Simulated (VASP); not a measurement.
Level of theory: PBE GGA, VASP's PBE PAW potentials (set 64) (plane waves; VASP).

VASP input:

KPOINTS:
```
Automatic mesh
0
Gamma
14 14 2
0 0 0
```

**POSCAR**
```
Cu, (111) planes slid
1
    2.5526550000     0.0000000000     0.0000000000
   -1.2763280000     2.2106640000     0.0000000000
   -0.1595410000    -0.0921110000    18.7581100000
Cu
9
Direct
  0.0000080000   0.0000040000   0.0001000000
  0.6759340000   0.3379670000   0.1112110000
  0.3518600000   0.6759300000   0.2223220000
  0.0277860000   0.0138930000   0.3334330000
  0.7037120000   0.3518560000   0.4445440000
  0.3796380000   0.6898190000   0.5556560000
  0.0555640000   0.0277820000   0.6667670000
  0.7314900000   0.3657450000   0.7778780000
  0.4074160000   0.7037080000   0.8889890000
```

**INCAR**
```
! general
SYSTEM  = Cu, (111) planes slid
PREC    = Normal
ENCUT   = 400
LREAL   = Auto
LASPH   = .TRUE.
SYMPREC = 1E-4

! electronic loop
EDIFF   = 1E-5
NELM    = 100
NELMIN  = 4
ALGO    = Normal
LMAXMIX = 4

! smearing
ISMEAR  = 1
SIGMA   = 0.1

! functional
GGA     = PE

! ions
IBRION  = 2
NSW     = 0
ISIF    = 2
EDIFFG  = -0.03

! output
LWAVE   = .TRUE.
LCHARG  = .FALSE.
```

POTCAR, in this order: Cu (PBE.64 set). Program: vasp_std.

What will the output report for the number of irreducible k-points (NKPTS), largest plane-wave count, number of space-group operations, FFT grid (NGX, NGY, NGZ)?

* **number of irreducible k-points (NKPTS)**: 114
* **largest plane-wave count**: 1950
* **number of space-group operations**: 4
* **FFT grid (NGX, NGY, NGZ)**: 12 × 12 × 96

The cell is a supercell, built from Cu (fcc).
